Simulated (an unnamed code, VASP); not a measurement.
**Cross-check of MgSn4S8Br2 (SnS2 (12) / MgBr2 (3)) between VASP and the unnamed code**

Wanted: the spread between two codes on one cell, functional and k mesh. The cell is taken from a series of runs on this material, whose earlier steps may have relaxed, scaled, displaced or heated it; both programs get it as it stands.

Method: plane waves, with VASP 6.6.1 beside it; single point at PBE, in the unnamed code.

### 1. The structure

The cell holds 15 atoms: 8 S, 4 Sn, 2 Br and 1 Mg. Cell: a = 3.830 Å, b = 3.830 Å, c = 28.401 Å, α = 90.0°, β = 90.0°, γ = 120.0°. It derives from  (SnS2/MgBr2). The structure's axis is c.

### 2. The unnamed code: single point, PBE

The unnamed code runs on its default PAW (the set named soft_2) files.

With cell and atoms fixed, the geometry can't cause a difference; cores, projectors, grids and the points listed under the comparison can.

input.yaml

```yaml
crystal:
  lattice:
    - [3.83, 0.0, 0.0]
    - [-1.915, 3.3168772965, 0.0]
    - [0.0, 0.0, 28.4006150187]
  atoms:
    - { symbol: S, position: [0.3333333333, 0.6666666667, 0.0] }
    - { symbol: Sn, position: [0.0, 0.0, 0.0500288263] }
    - { symbol: S, position: [0.6666666667, 0.3333333333, 0.1000576525] }
    - { symbol: S, position: [0.3333333333, 0.6666666667, 0.1948629158] }
    - { symbol: Sn, position: [0.0, 0.0, 0.244891742] }
    - { symbol: S, position: [0.6666666667, 0.3333333333, 0.2949205683] }
    - { symbol: S, position: [0.3333333333, 0.6666666667, 0.3897258315] }
    - { symbol: Sn, position: [0.0, 0.0, 0.4397546578] }
    - { symbol: S, position: [0.6666666667, 0.3333333333, 0.4897834841] }
    - { symbol: S, position: [0.3333333333, 0.6666666667, 0.5845887473] }
    - { symbol: Sn, position: [0.0, 0.0, 0.6346175736] }
    - { symbol: S, position: [0.6666666667, 0.3333333333, 0.6846463998] }
    - { symbol: Br, position: [0.3333333333, 0.6666666667, 0.7892478432] }
    - { symbol: Mg, position: [0.0, 0.0, 0.8423231999] }
    - { symbol: Br, position: [0.6666666667, 0.3333333333, 0.8953985566] }
kpoints:
  mp_grid: { grid: [8, 8, 1] }
scf:
  occupations: { method: fermi_dirac, width: 0.02585 }
  max_iter: 120
hamiltonian:
  xc: pbe
output:
  eigenvalues: true
  transmission:
    leads: [[4, 7]]
    kpoints: [[0.0, 0.0]]
    e_range: [-0.22, 1.58]
    de: 0.0125
  write_potential: true
  write_density: true
  volumetric_format: npy
```

Command:

```console
$ dft run input.yaml --threads 4 --pin off --max-ram 8192MiB --backend cpu --events-out ev --progress --plain --runs-dir out
```

Numbers of over 12 decimals in the logs are rounded to 6 here.

The program printed:

```text
Engine: dft, x86_64-unknown-linux-gnu
Pseudopotentials: kind: paw
Pseudopotential: S, paw, valence charge 6, recommended cutoff 420 eV (normal), S.paw
Pseudopotential: Sn, paw, valence charge 14, recommended cutoff 420 eV (normal), Sn.paw
Pseudopotential: Br, paw, valence charge 7, recommended cutoff 420 eV (normal), Br.paw
Pseudopotential: Mg, paw, valence charge 10, recommended cutoff 420 eV (normal), Mg.paw
Functional definition: PBE
  parameter kappa = 0.804
  parameter beta = 0.066725
  exchange = pbe_x(kappa = kappa, mu = beta*pi^2/3)
  correlation = pbe_c(beta = beta)
Crystal: 15 atoms, lattice volume = 360.791 Å³
Basis set: ecut = 420 eV, 7055 PW (Γ)
Bands: 79, of which v1, the nominal top of the filled ones, is band 64 counted from 1 (63 counted from 0)
Symmetry: 12 space group operations
Space group: P-3m1 (ITA 164), of the structure as read, at distance tolerance 7.1e-5 Å
k-points: 10 of 64
Non-local potential: S, projectors of the file, l = 0: 2, l = 1: 2, l = 2: 2
Non-local potential: Sn, projectors of the file, l = 0: 2, l = 1: 2, l = 2: 2, l = 3: 2
Non-local potential: Br, projectors of the file, l = 0: 2, l = 1: 2, l = 2: 2
Non-local potential: Mg, projectors of the file, l = 0: 3, l = 1: 2, l = 2: 1
PAW form: soft (Blöchl's): semilocal exchange-correlation on the pseudo side does not see the compensation charge
PAW one-centre angular grid: S, 110 points (default); XC on 64 Gauss nodes
PAW one-centre angular grid: Sn, 590 points (default); XC on 64 Gauss nodes
PAW one-centre angular grid: Br, 110 points (default); XC on 64 Gauss nodes
PAW one-centre angular grid: Mg, 110 points (default); XC on 64 Gauss nodes
Initial density: superposition of atomic densities (neutral atoms: chi_scale 0, normalization atom), corrected by the library's trained network
Initial wavefunctions: pseudopotential atomic-orbital guess
Functional: x = pbe(κ = 0.804, μ = 0.219515), c = pbe(β = 0.066725)
SCF iter   1: F=—  HF=-38812.020837 eV  |F-HF|=—  |Δ(HF+E_count)|=         —  Δρ=1.26e-3  dr2=2.47e-2  ethr=1.77e-3  ⟨swp⟩=7.6  Hψ=3360  notcnv=0  defer=9
preconditioner: auto → Resta (q_TF=auto, 2.296 Å⁻¹)  ε∞=3.1  [insulator: Δε(μ)=0.916 eV  Ē_g=14.781 eV  σ=0.026 eV  W_gap=1.00  n_scr=86 (ndim 8)  ℏωp=21.4 eV  f_vac=0.021  D(μ)=0.00/eV (n_scr^D=0)  ε∞_Penn≈3.1]
SCF iter   2: F=—  HF=-38812.014746 eV  |F-HF|=—  |Δ(HF+E_count)|=   6.09e-3  Δρ=8.74e-4  dr2=7.98e-3  ethr=1.93e-5  ⟨swp⟩=2.2  Hψ=1459  notcnv=0  defer=95
SCF iter   3: F=—  HF=-38812.013810 eV  |F-HF|=—  |Δ(HF+E_count)|=   9.35e-4  Δρ=4.55e-4  dr2=5.06e-3  ethr=6.23e-6  ⟨swp⟩=2.0  Hψ=916  notcnv=0  defer=95
SCF iter   4: F=—  HF=-38812.013220 eV  |F-HF|=—  |Δ(HF+E_count)|=   5.90e-4  Δρ=1.98e-4  dr2=4.18e-4  ethr=3.95e-6  ⟨swp⟩=2.0  Hψ=897  notcnv=0  defer=95
SCF iter   5: F=—  HF=-38812.013193 eV  |F-HF|=—  |Δ(HF+E_count)|=   2.67e-5  Δρ=1.15e-4  dr2=1.96e-4  ethr=3.26e-7  ⟨swp⟩=2.3  Hψ=1009  notcnv=0  defer=95
SCF iter   6: F=—  HF=-38812.013187 eV  |F-HF|=—  |Δ(HF+E_count)|=   6.11e-6  Δρ=5.74e-5  dr2=3.23e-5  ethr=1.53e-7  ⟨swp⟩=2.0  Hψ=882  notcnv=0  defer=95
SCF iter   7: F=—  HF=-38812.013334 eV  |F-HF|=—  |Δ(HF+E_count)|=   1.47e-4  Δρ=2.34e-5  dr2=2.16e-6  ethr=2.52e-8  ⟨swp⟩=2.0  Hψ=843  notcnv=0  defer=95
SCF iter   8: F=—  HF=-38812.013335 eV  |F-HF|=—  |Δ(HF+E_count)|=   1.19e-6  Δρ=5.59e-6  dr2=1.38e-7  ethr=1.69e-9  ⟨swp⟩=2.0  Hψ=1292  notcnv=0  defer=95
SCF iter   9: F=-38812.013335 eV  HF=-38812.013335 eV  |F-HF|=1.88e-8  |Δ(HF+E_count)|=   1.50e-7  Δρ=1.46e-6  dr2=8.35e-9  ethr=7.81e-11  ⟨swp⟩=9.6  Hψ=2837  notcnv=0
SCF 1 converged in 9 iterations: F = -38812.013335 eV  dr2 = 8.35e-9
  greatest PAW one-centre occupation: 1.000 electrons in one spin orbital (limit 2), on the Mg atom at site 13 (counted from 0), in its partial waves of l = 0
transmission: 7 of 39 steps passed
transmission: 10 of 39 steps passed
[...]
transmission: 39 of 39 steps passed
Second SCF, for the conductance: iteration 1, dr2 2.905e-7 eV
Second SCF, for the conductance: iteration 2, dr2 5.227e-8 eV
Second SCF, for the conductance: iteration 3, dr2 3.262e-8 eV
transmission: 7 of 39 steps passed
transmission: 10 of 39 steps passed
[...]
transmission: 39 of 39 steps passed
SCF converged after 9 iterations
Free energy (F): -38812.013335 eV
Harris-Foulkes:  -38812.013335 eV  (|F-HF|=1.88e-8)
Internal energy: -38812.013335 eV  (E = F + TS)
E sigma→0 (E₀):  -38812.013335 eV
Fermi energy:    6.352791 eV
--- Per-component energies (eV) ---
  E_band       = -919.704288
  E_kinetic    = 1936.815137
  E_local      = -8939.541440  (includes V_loc(G=0)·N_el)
  E_nonlocal   = 342.946476
  E_hartree    = 4302.244118
  E_xc         = -2854.201029
  E_vxc        = -1315.813609  (∫ρ·V_xc dr)
  E_paw        = -26156.742557  (= ΣΔE_a)
  E_vpaw       = -1548.598143  (= ΣTr[D̂ρ^β])
  E_aug_tail   = 0.000005  (compensation charges beyond the density's cutoff)
  E_ewald      = -7443.534044
  E_smearing   = -0.000000  (= −TS)
  E_closure    = -0.000000  (closes the sum)
  Σ components = -38812.013335   (vs F -38812.013335, Δ=0.00e0)
--- Band table (eV; the first three rows and the last of 10) ---
  k-point 0: bands = [... 60 lower, 5.0442, 5.0442, 5.2196, 5.8911, 6.7833, 7.2578, 7.5740, 7.8687, ... 11 higher]
  k-point 1: bands = [... 60 lower, 5.2045, 5.2199, 5.4881, 5.8694, 7.5486, 7.6313, 7.7409, 7.8318, ... 11 higher]
  k-point 2: bands = [... 60 lower, 5.1946, 5.2882, 5.4444, 5.6454, 7.2544, 7.4562, 7.7024, 7.8771, ... 11 higher]
  k-point 9: bands = [... 60 lower, 5.0948, 5.2069, 5.4169, 5.4931, 7.4543, 7.7063, 7.9791, 8.2111, ... 11 higher]
--- Transmission ---
  basis      : 109 plane waves across, 39 finite elements along
  points     : 1, as listed
  filling    : by a second SCF (3 iterations) under fermi_dirac of width 0.025852 eV on a mesh of 8 x 8 x 7, whose Fermi level is 6.355255 eV
  energies   : 145 from -0.220000 to 1.580000 eV about the Fermi level, 0.012500 eV apart; the leads are filled to 0.000000 eV, and channels, transmission and decay are at 0.005000 eV
  crystal 0  : S2Sn1, at the sites [4, 7], period 5.5342 Å, over 22.14 Å; its Hamiltonian steps by up to 54.0 meV: too much for a lead, lay more layers or, if its atoms are ordered, name the step of that order
    offset         : up to 0.0000 Å between an atom of the period and one for which it stands
    channels       : 0.000000e0 a spin
    conductance    : 1.2915e10 S/m² at 300 K; may be off by some 0.0 % by where its bands' edges are placed
    slowest decay  : 0.0598 /Å at (0.0000, 0.0000)
  junction   : crystal 0 to crystal 0, 9.72 to 32.59 Å
    transmission   : 0.000000e0 a spin
    conductance    : 3.8879e8 S/m² at 300 K (3.8871e8 on every other energy)
    error estimate : 0.0 % from the energy spacing and 0.0 % from band edges of the leads and from resonances (wavevectors taken as independent; lower de), 420.2 % from the steps of its leads' Hamiltonians or their offsets (lay more layers)
    resistance     : 2.4946e3 Ω µm² beyond half of each lead's own
```

Wall time 24 s (4 threads of Intel Xeon Platinum 8559C (Emerald Rapids), shared host); peak memory 1.7 GiB.

Reading the cycles: dr2 is the Hartree energy of the density residual (eV), the measure of convergence; HF is the Harris–Foulkes estimate of the energy, which meets the free energy F at convergence.

### 3. VASP: single point, PBE

The same cell, functional, mesh and smearing now go to VASP, with its own data sets and cutoff.

Lines of VASP's logs that name or quote its potential files are left out.

INCAR

```
SYSTEM = MgSn4S8Br2
PREC = Accurate
ENCUT = 400
EDIFF = 1E-06
NELM = 100
ISMEAR = -1
SIGMA = 0.02585
LREAL = .FALSE.
ALGO = Normal
GGA = PE
NBANDS = 75
LORBIT = 11
LWAVE = .FALSE.
LCHARG = .FALSE.
KPAR = 8
ISIF = 2
```

POSCAR

```
MgSn4S8Br2
1.0
    3.8300000000      0.0000000000      0.0000000000
   -1.9150000000      3.3168772965      0.0000000000
    0.0000000000      0.0000000000     28.4006150187
S Sn Br Mg
8 4 2 1
Direct
    0.3333333333      0.6666666667      0.0000000000
    0.6666666667      0.3333333333      0.1000576525
    0.3333333333      0.6666666667      0.1948629158
    0.6666666667      0.3333333333      0.2949205683
    0.3333333333      0.6666666667      0.3897258315
    0.6666666667      0.3333333333      0.4897834841
    0.3333333333      0.6666666667      0.5845887473
    0.6666666667      0.3333333333      0.6846463998
    0.0000000000      0.0000000000      0.0500288263
    0.0000000000      0.0000000000      0.2448917420
    0.0000000000      0.0000000000      0.4397546578
    0.0000000000      0.0000000000      0.6346175736
    0.3333333333      0.6666666667      0.7892478432
    0.6666666667      0.3333333333      0.8953985566
    0.0000000000      0.0000000000      0.8423231999
```

KPOINTS

```
Automatic mesh
0
Gamma
8 8 1
0 0 0
```

PAW data sets: S, Sn_d, Br and Mg (PBE family, release 64).

Command:

```console
$ mpirun -np 8 vasp_std
```

The program printed:

```text
[banner, memory and clock lines left out]
running    8 mpi-ranks, on    1 nodes
 distrk:  each k-point on    1 cores,    8 groups
 distr:  one band on    1 cores,    1 groups

 POSCAR found type information on POSCAR S SnBrMg
 POSCAR found :  4 types and      15 ions
|                                                                             |
|           W    W    AA    RRRRR   N    N  II  N    N   GGGG   !!!           |
|           W    W   A  A   R    R  NN   N  II  NN   N  G    G  !!!           |
|           W    W  A    A  R    R  N N  N  II  N N  N  G       !!!           |
|           W WW W  AAAAAA  RRRRR   N  N N  II  N  N N  G  GGG   !            |
|           WW  WW  A    A  R   R   N   NN  II  N   NN  G    G                |
|           W    W  A    A  R    R  N    N  II  N    N   GGGG   !!!           |
|                                                                             |
|     For optimal performance we recommend to set                             |
|       NCORE = 2 up to number-of-cores-per-socket                            |
|     NCORE specifies how many cores store one orbital (NPAR=cpu/NCORE).      |
|     This setting can greatly improve the performance of VASP for DFT.       |
|     The default, NCORE=1 might be grossly inefficient on modern             |
|     multi-core architectures or massively parallel machines. Do your        |
|     Unfortunately you need to use the default for GW and RPA                |
|     calculations (for HF NCORE is supported but not extensively tested      |
|     yet).                                                                   |
|                                                                             |

 LDA part: xc-table for (Slater+PW92), standard interpolation
 POSCAR, INCAR and KPOINTS ok, starting setup
 FFT: planning ... GRIDC
 FFT: planning ... GRID_SOFT
 FFT: planning ... GRID
 WAVECAR not read
 entering main loop
       N       E                     dE             d eps       ncg     rms          rms(c)
DAV:   1     0.123372882603E+04    0.12337E+04   -0.44227E+04  1500   0.154E+03
DAV:   2     0.164627557598E+03   -0.10691E+04   -0.10335E+04  1612   0.425E+02
DAV:   3    -0.475551279513E+02   -0.21218E+03   -0.20461E+03  1770   0.183E+02
DAV:   4    -0.633503184036E+02   -0.15795E+02   -0.15575E+02  1824   0.524E+01
DAV:   5    -0.639060654165E+02   -0.55575E+00   -0.55396E+00  1863   0.101E+01    0.167E+01
DAV:   6    -0.616631605525E+02    0.22429E+01   -0.40927E+00  2104   0.115E+01    0.117E+01
DAV:   7    -0.616403226796E+02    0.22838E-01   -0.22966E+00  1920   0.520E+00    0.189E+00
DAV:   8    -0.615665474938E+02    0.73775E-01   -0.38768E-01  2000   0.335E+00    0.122E+00
DAV:   9    -0.615712951153E+02   -0.47476E-02   -0.33696E-02  1896   0.628E-01    0.278E-01
DAV:  10    -0.615711964285E+02    0.98687E-04   -0.27549E-03  2104   0.315E-01    0.193E-01
DAV:  11    -0.615716726209E+02   -0.47619E-03   -0.91505E-04  1736   0.109E-01    0.561E-02
DAV:  12    -0.615716892994E+02   -0.16679E-04   -0.55985E-05  2045   0.285E-02    0.444E-02
DAV:  13    -0.615716983185E+02   -0.90191E-05   -0.21652E-05  1792   0.195E-02    0.179E-02
DAV:  14    -0.615717004692E+02   -0.21507E-05   -0.46540E-06  1586   0.103E-02    0.124E-02
DAV:  15    -0.615717007981E+02   -0.32890E-06   -0.79666E-07  1080   0.353E-03
   1 F= -.61571701E+02 E0= -.61571701E+02  d E =-.153874E-08
```

[end of part 1 of 2]

[Lines on the potential files, build, host, timing and source positions are cut from VASP's logs without a mark.]

[Logs are printed without paths, hosts, clocks, repeated set-up lines and the standing remarks that a program may print on its own settings, such as how far it seeks lower states.]

[Hosts, paths, dates, database ids (printed as entryN), source tags and the programs' standing remarks are cut or masked in the printed files.]
